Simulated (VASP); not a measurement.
# Band-edge properties of WS2, part 2 of 3

Aim: the gap of WS2, the masses at its band edges and their response to strain. The cell is generated by rule, not measured, and may not be a known phase.

VASP 6.6.1, plane waves and PAW; the level of theory is named at each step.

Still holding for the runs below: This run has no spin polarisation, although W can carry a moment.

So far. Step 3 (Bands on a dense mesh): At -14.4 GPa the cell is away from the equilibrium volume of this level: left free, it would shrink.

The structure was built from a prototype and need not be the compound's stable phase.

## (4) Bands with spin-orbit coupling

This step: PBEsol, spin-orbit coupling, no spin polarisation; plane waves and PAW (W, S); invented cell (VASP 6.6.1).

Spin-orbit coupling can split and shift the band edges, more so for heavy elements, so the bands are solved again with spinors.

Input file INCAR:

```
SYSTEM = WS2
PREC = Accurate
ENCUT = 400
EDIFF = 1E-06
NELM = 100
ISMEAR = 0
SIGMA = 0.02
LREAL = .FALSE.
ALGO = Normal
GGA = PS
LNONCOLLINEAR = .TRUE.
MAGMOM = 0 0 0 0 0 0 0 0 0
NBANDS = 30
GGA_COMPAT = .FALSE.
LASPH = .TRUE.
LSORBIT = .TRUE.
LMAXMIX = 4
LORBIT = 11
LWAVE = .FALSE.
LCHARG = .FALSE.
KPAR = 4
ISIF = 2
```

Input file POSCAR:

```
WS2
1.0
    0.0000000000      3.0022200000      3.0022200000
    3.0022200000      0.0000000000      3.0022200000
    3.0022200000      3.0022200000      0.0000000000
W S
1 2
Direct
    0.0000000000      0.0000000000      0.0000000000
    0.2500000000      0.2500000000      0.2500000000
    0.7500000000      0.7500000000      0.7500000000
```

Input file KPOINTS:

```
Automatic mesh
0
Gamma
8 8 8
0 0 0
```

Input file KPOINTS_OPT:

```
Line mode
16
Line-mode
Reciprocal
  0.00000000   0.00000000   0.00000000 GAMMA
  0.50000000   0.00000000   0.50000000 X

  0.50000000   0.00000000   0.50000000 X
  0.50000000   0.25000000   0.75000000 W

  0.50000000   0.25000000   0.75000000 W
  0.37500000   0.37500000   0.75000000 K

  0.37500000   0.37500000   0.75000000 K
  0.00000000   0.00000000   0.00000000 GAMMA

  0.00000000   0.00000000   0.00000000 GAMMA
  0.50000000   0.50000000   0.50000000 L

  0.50000000   0.50000000   0.50000000 L
  0.62500000   0.25000000   0.62500000 U

  0.62500000   0.25000000   0.62500000 U
  0.50000000   0.25000000   0.75000000 W

  0.50000000   0.25000000   0.75000000 W
  0.50000000   0.50000000   0.50000000 L

  0.50000000   0.50000000   0.50000000 L
  0.37500000   0.37500000   0.75000000 K

  0.62500000   0.25000000   0.62500000 U
  0.50000000   0.00000000   0.50000000 X
```

PAW data sets: W and S (PBE family, release 64).

Launch:

```bash
$ mpirun -np 4 vasp_ncl
```

The program printed:

```text
[... set-up lines as in an earlier step ...]
 entering main loop
       N       E                     dE             d eps       ncg     rms          rms(c)
DAV:   1     0.642705047605E+02    0.64271E+02   -0.67433E+03  1772   0.855E+02
DAV:   2    -0.181748766578E+02   -0.82445E+02   -0.77518E+02  2146   0.208E+02
DAV:   3    -0.244080148585E+02   -0.62331E+01   -0.60266E+01  2314   0.541E+01
DAV:   4    -0.245372837837E+02   -0.12927E+00   -0.12879E+00  2246   0.841E+00
DAV:   5    -0.245401050506E+02   -0.28213E-02   -0.28203E-02  2288   0.119E+00    0.199E+01
DAV:   6    -0.231925879817E+02    0.13475E+01   -0.52925E+00  2410   0.151E+01    0.834E+00
DAV:   7    -0.229096812777E+02    0.28291E+00   -0.15576E+00  2354   0.925E+00    0.745E+00
DAV:   8    -0.228357570455E+02    0.73924E-01   -0.27582E-01  2236   0.380E+00    0.119E+00
DAV:   9    -0.228243264378E+02    0.11431E-01   -0.24510E-02  2138   0.121E+00    0.350E-01
DAV:  10    -0.228234287945E+02    0.89764E-03   -0.18888E-03  2220   0.249E-01    0.269E-01
DAV:  11    -0.228230165984E+02    0.41220E-03   -0.14045E-03  2064   0.219E-01    0.854E-02
DAV:  12    -0.228229659263E+02    0.50672E-04   -0.18511E-04  2358   0.779E-02    0.345E-02
DAV:  13    -0.228229709871E+02   -0.50608E-05   -0.70324E-06  1976   0.240E-02    0.301E-02
DAV:  14    -0.228229771319E+02   -0.61448E-05   -0.10455E-05  1992   0.211E-02    0.113E-02
DAV:  15    -0.228229737583E+02    0.33736E-05   -0.76366E-06  2298   0.190E-02    0.154E-03
DAV:  16    -0.228229738168E+02   -0.58485E-07   -0.56869E-07  1234   0.513E-03
   1 F= -.22822974E+02 E0= -.22822737E+02  d E =-.472825E-03  mag=     0.0000    -0.0000     0.0000
 Start KPOINTS_OPT (optional k-point list driver)
k-point batch [1-29\160]
       N       E                     dE             ncg
DAV:   1     0.283752838328E+04   -0.77179E+04     1756
DAV:   2     0.514758846781E+03   -0.23228E+04     2192
DAV:   3     0.351694573448E+03   -0.16306E+03     2234
DAV:   4     0.348367790457E+03   -0.33268E+01     2204
DAV:   5     0.348291853525E+03   -0.75937E-01     2288
DAV:   6     0.348289085244E+03   -0.27683E-02     2260
DAV:   7     0.348289011412E+03   -0.73833E-04     2298
DAV:   8     0.348289008655E+03   -0.27570E-05     1964
DAV:   9     0.348289008520E+03   -0.13498E-06     1446
[...]
k-point batch [146-160\160]
       N       E                     dE             ncg
DAV:   1     0.821368257467E+04   -0.65969E+04      908
DAV:   2     0.704808951282E+04   -0.11656E+04     1130
DAV:   3     0.696896137211E+04   -0.79128E+02     1154
DAV:   4     0.696748375953E+04   -0.14776E+01     1138
DAV:   5     0.696745366617E+04   -0.30093E-01     1176
DAV:   6     0.696745284813E+04   -0.81804E-03     1170
DAV:   7     0.696745282129E+04   -0.26832E-04     1176
DAV:   8     0.696745282030E+04   -0.99814E-06     1002
```

Run time: 97 s. Hardware: 4 MPI ranks of Intel Xeon Platinum 8375C at 2.90GHz (Ice Lake), shared host; peak memory 1.1 GiB; 6.4 min of CPU time.

From OUTCAR (step 4):

```text
The static configuration has the point symmetry O_h .

 Found     29 irreducible k-points:

   k-points           NKPTS =     29   k-points in BZ     NKDIM =     29   number of bands    NBANDS=     30

   NELECT =      18.0000    total number of electrons

 E-fermi :   6.0994

 k-point     1 :       0.0000    0.0000    0.0000
  band No.  band energies     occupation
    ...
     16       5.2649      1.00000
     17       5.4766      1.00000
     18       5.4766      1.00000
     19       5.4766      1.00000
     20       5.4766      1.00000
     21      10.2022      0.00000
     22      10.2022      0.00000
     23      10.4733      0.00000
     24      10.4733      0.00000
     25      10.4733      0.00000
    ...

 k-point     2 :       0.1250    0.0000    0.0000
  band No.  band energies     occupation
    ...
     14       4.4451      1.00000
     15       4.7378      1.00000
     16       4.7378      1.00000
     17       6.0534      0.99944
     18       6.0534      0.99944
     19       6.2280      0.00000
     20       6.2280      0.00000
     21       9.0161      0.00000
     22       9.0161      0.00000
     23       9.9168      0.00000
    ...

  Total       -4.5688905     -4.5688905     -4.5688905     -0.0000000     -0.0000000      0.0000000
  in kB     -135.2582592   -135.2582592   -135.2582592     -0.0000000     -0.0000000      0.0000000
  external PRESSURE =    -135.2582592 kB  Pullay stress =       0.0000000 kB

 POSITION                                       TOTAL-FORCE (eV/Angst)
 -----------------------------------------------------------------------------------
      0.00000      0.00000      0.00000         0.000000      0.000000      0.000000
      1.50111      1.50111      1.50111        -0.000000     -0.000000      0.000000
      4.50333      4.50333      4.50333         0.000000     -0.000000     -0.000000
 -----------------------------------------------------------------------------------
    total drift:                                0.000000     -0.000000     -0.000000

  FREE ENERGIE OF THE ION-ELECTRON SYSTEM (eV)
  ---------------------------------------------------
  free  energy   TOTEN  =       -22.8229738168 eV

  energy  without entropy=      -22.8225009917  energy(sigma->0) =      -22.82273740

 Spin-Orbit-Coupling matrix elements
 Ion:    1  E_soc:     -0.4409821
 Ion:    2  E_soc:     -0.0027979
 Ion:    3  E_soc:     -0.0027979

 total charge
# of ion       s       p       d       tot
------------------------------------------
    1        0.517   0.490   3.926   4.933
    2        1.350   2.272   0.000   3.622
    3        1.350   2.272   0.000   3.622
--------------------------------------------------
tot          3.216   5.035   3.926  12.177

 magnetization (x)
# of ion       s       p       d       tot
------------------------------------------
    1       -0.000  -0.000  -0.000  -0.000
    2        0.000  -0.000   0.000  -0.000
    3        0.000   0.000   0.000   0.000
--------------------------------------------------
tot          0.000   0.000  -0.000   0.000

 magnetization (y)
# of ion       s       p       d       tot
------------------------------------------
    1       -0.000  -0.000   0.000  -0.000
    2        0.000   0.000   0.000   0.000
    3        0.000   0.000   0.000   0.000
--------------------------------------------------
tot         -0.000   0.000   0.000   0.000

 magnetization (z)
# of ion       s       p       d       tot
------------------------------------------
    1       -0.000   0.000   0.000   0.000
    2        0.000   0.000   0.000   0.000
    3        0.000   0.000   0.000   0.000
--------------------------------------------------
tot         -0.000   0.000   0.000   0.000

[... 7 parts as in an earlier step ...]

[... 5 further parts left out ...]
```

This step gave:

```
SCF cycles              : 16
bands                   : 30
irreducible k-points    : 29
free energy (TOTEN)     : -22.82 eV
energy at zero smearing : -22.82 eV
Fermi energy            : 6.099 eV
pressure                : -13.53 GPa
```

The spin moment in the PAW sphere vanishes on all atoms.

On-site spin-orbit energy by atom:

```
atom  on-site spin-orbit energy (eV)
  W1                          -0.441
  S2                          -0.003
  S3                          -0.003
```

The electronic bands at the labelled points (eV, zero at the Fermi level; # counts the bands kept):

```
          point     #9    #10    #11    #12    #13    #14    #15    #16
              Γ  -0.83  -0.83  -0.83  -0.83  -0.62  -0.62  -0.62  -0.62
0.47 of the way  -1.34  -1.34  -1.07  -1.07  -0.40  -0.40  -0.15  -0.15
              X  -2.40  -2.40  -1.06  -1.06   0.20   0.20   0.70   0.70
0.47 of the way  -2.44  -2.44  -0.58  -0.58   0.26   0.26   0.55   0.55
              W  -2.42  -2.42  -0.14  -0.14   0.37   0.37   0.47   0.47
0.47 of the way  -2.37  -2.37  -0.19  -0.19   0.18   0.18   0.39   0.39
              K  -2.33  -2.33  -0.27  -0.27   0.03   0.03   0.33   0.33
0.53 of the way  -3.25  -3.25  -1.15  -1.15  -0.46  -0.46   0.72   0.72
              Γ  -0.83  -0.83  -0.83  -0.83  -0.62  -0.62  -0.62  -0.62
0.47 of the way  -2.38  -2.38  -2.29  -2.29   0.11   0.11   0.41   0.41
              L  -3.06  -3.06  -2.90  -2.90  -0.50  -0.50  -0.19  -0.19
0.53 of the way  -2.38  -2.38  -1.66  -1.66  -0.09  -0.09   0.15   0.15
              U  -2.33  -2.33  -0.27  -0.27   0.03   0.03   0.33   0.33
0.47 of the way  -2.36  -2.36  -0.20  -0.20   0.15   0.15   0.37   0.37
              W  -2.42  -2.42  -0.14  -0.14   0.37   0.37   0.47   0.47
0.53 of the way  -2.35  -2.35  -1.65  -1.65  -0.07  -0.07   0.14   0.14
              L  -3.06  -3.06  -2.90  -2.90  -0.50  -0.50  -0.19  -0.19
0.53 of the way  -2.38  -2.38  -1.66  -1.66  -0.09  -0.09   0.15   0.15
              K  -2.33  -2.33  -0.27  -0.27   0.03   0.03   0.33   0.33
      jump to U  -2.33  -2.33  -0.27  -0.27   0.03   0.03   0.33   0.33
0.47 of the way  -2.42  -2.42  -0.72  -0.72   0.23   0.23   0.54   0.54
              X  -2.40  -2.40  -1.06  -1.06   0.20   0.20   0.70   0.70
```

Of the projections kept (W, S), the largest for each band there; the rest of the weight can lie on other orbitals:

```
point      #9     #10     #11     #12     #13     #14     #15     #16
    Γ  W 1.00  W 1.00  W 1.00  W 1.00  S 0.93  S 0.93  S 0.93  S 0.93
    X  W 0.63  W 0.63  W 0.98  W 0.98  W 0.99  W 0.99  S 1.00  S 1.00
    W  W 0.65  W 0.65  W 0.99  W 0.99  S 1.00  S 1.00  W 0.89  W 0.89
    K  W 0.55  W 0.55  W 0.88  W 0.88  S 0.83  S 0.83  W 0.95  W 0.95
    Γ  W 1.00  W 1.00  W 1.00  W 1.00  S 0.93  S 0.93  S 0.93  S 0.93
    L  S 0.91  S 0.91  S 0.85  S 0.85  W 0.99  W 0.99  W 0.99  W 0.99
```

## (5) Orbitals for bands with HSE06

This step: PBE, no spin polarisation; plane waves and PAW (W, S); invented cell (VASP 6.6.1).

The hybrid starts from PBE orbitals, which saves many expensive cycles.

Input file INCAR:

```
SYSTEM = WS2
PREC = Accurate
ENCUT = 400
EDIFF = 1E-05
NELM = 100
ISMEAR = 0
SIGMA = 0.02
LREAL = .FALSE.
ALGO = Normal
GGA = PE
NBANDS = 15
LASPH = .TRUE.
LORBIT = 11
LWAVE = .TRUE.
LCHARG = .FALSE.
KPAR = 4
```

POSCAR is that of step 4.

Input file KPOINTS:

```
Automatic mesh
0
Gamma
4 4 4
0 0 0
```

Launch:

```bash
$ mpirun -np 4 vasp_std
```

The program printed:

```text
[banner, memory and clock lines left out]
running    4 mpi-ranks, on    1 nodes
 distrk:  each k-point on    1 cores,    4 groups
 distr:  one band on    1 cores,    1 groups

 POSCAR found type information on POSCAR W S
 POSCAR found :  2 types and       3 ions
 LDA part: xc-table for (Slater+PW92), standard interpolation
 POSCAR, INCAR and KPOINTS ok, starting setup
 FFT: planning ... GRIDC
 FFT: planning ... GRID_SOFT
 FFT: planning ... GRID
 WAVECAR not read
 entering main loop
       N       E                     dE             d eps       ncg     rms          rms(c)
DAV:   1     0.603220962518E+02    0.60322E+02   -0.64674E+03   248   0.822E+02
DAV:   2    -0.186358458429E+02   -0.78958E+02   -0.75019E+02   317   0.194E+02
DAV:   3    -0.228615462033E+02   -0.42257E+01   -0.41648E+01   289   0.460E+01
DAV:   4    -0.229188941317E+02   -0.57348E-01   -0.57326E-01   332   0.611E+00
DAV:   5    -0.229200391375E+02   -0.11450E-02   -0.11450E-02   317   0.824E-01    0.192E+01
DAV:   6    -0.214619959442E+02    0.14580E+01   -0.76882E+00   328   0.157E+01    0.822E+00
DAV:   7    -0.210756383257E+02    0.38636E+00   -0.16914E+00   320   0.868E+00    0.697E+00
DAV:   8    -0.210461202026E+02    0.29518E-01   -0.19655E-01   269   0.307E+00    0.129E+00
DAV:   9    -0.210340137508E+02    0.12106E-01   -0.14531E-02   275   0.995E-01    0.448E-01
DAV:  10    -0.210333842935E+02    0.62946E-03   -0.24092E-03   311   0.285E-01    0.132E-01
DAV:  11    -0.210333471331E+02    0.37160E-04   -0.23406E-04   298   0.992E-02    0.410E-02
DAV:  12    -0.210333613268E+02   -0.14194E-04   -0.49988E-05   276   0.446E-02    0.706E-03
DAV:  13    -0.210333619460E+02   -0.61920E-06   -0.46880E-06   211   0.190E-02
   1 F= -.21033362E+02 E0= -.21031028E+02  d E =-.466888E-02
 writing wavefunctions
```

Elapsed: 4.8 s, on 4 MPI ranks; peak memory 0.56 GiB; 16 s of CPU time.

From OUTCAR (step 5):

```text
   k-points           NKPTS =      8   k-points in BZ     NKDIM =      8   number of bands    NBANDS=     15

   NELECT =      18.0000    total number of electrons

 E-fermi :   6.2891

 k-point     1 :       0.0000    0.0000    0.0000
  band No.  band energies     occupation
    ...
      6       5.4254      2.00000
      7       5.4254      2.00000
      8       5.4254      2.00000
      9       5.4338      2.00000
     10       5.4338      2.00000
     11      10.7130      0.00000
     12      10.7130      0.00000
     13      10.7143      0.00000
     14      10.9814      0.00000
     15      10.9814      0.00000

  Total       -3.3682965     -3.3682965     -3.3682965     -0.0000000      0.0000000     -0.0000000
  in kB      -99.7156570    -99.7156570    -99.7156570     -0.0000000      0.0000000     -0.0000000
  external PRESSURE =     -99.7156570 kB  Pullay stress =       0.0000000 kB

 POSITION                                       TOTAL-FORCE (eV/Angst)
 -----------------------------------------------------------------------------------
      0.00000      0.00000      0.00000        -0.000000     -0.000000     -0.000000
      1.50111      1.50111      1.50111         0.000000      0.000000      0.000000
      4.50333      4.50333      4.50333        -0.000000     -0.000000      0.000000
 -----------------------------------------------------------------------------------
    total drift:                               -0.000000     -0.000000     -0.000000

  FREE ENERGIE OF THE ION-ELECTRON SYSTEM (eV)
  ---------------------------------------------------
  free  energy   TOTEN  =       -21.0333619460 eV

  energy  without entropy=      -21.0286930696  energy(sigma->0) =      -21.03102751

[... 6 parts as in an earlier step ...]

[... 10 further parts left out ...]
```

The k-mesh is coarse for a metal.

This step gave:

```
SCF cycles              : 13
bands                   : 15
irreducible k-points    : 8
free energy (TOTEN)     : -21.03 eV
energy at zero smearing : -21.03 eV
Fermi energy            : 6.289 eV
pressure                : -9.972 GPa
```

The run ends at a pressure of -9.97 GPa.

(Part 2 of 3 ends here.)

[Lines on the potential files, build, host, timing and source positions are cut from VASP's logs without a mark.]

[Logs are printed without paths, hosts, clocks, repeated set-up lines and the standing remarks that a program may print on its own settings, such as how far it seeks lower states.]

[Hosts, paths, dates, database ids (printed as entryN), source tags and the programs' standing remarks are cut or masked in the printed files.]

[In band tables of VASP the shares of atoms and orbitals are scaled to a sum of 1 inside the atoms' spheres.]
